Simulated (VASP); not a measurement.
Relaxed, unreconstructed slabs of NaBr (rock salt). All values below come from PBE GGA, VASP's PBE PAW potentials (set 64) (plane waves; VASP).

Slab and bulk use different k-meshes, so the surface energy is good to a few per cent at best.

### Question
Order the faces (100) [8 atoms], (110) [12 atoms] by surface energy, lowest first.

### Answer
(100) [8 atoms] (0.12 J/m²), (110) [12 atoms] (0.26 J/m²)

Runs of the series that failed, ran out of time, didn't relax or are held back are left out, and each face is given by its thickest slab.

The cell is a thin slab with vacuum, built from NaBr (rock salt).
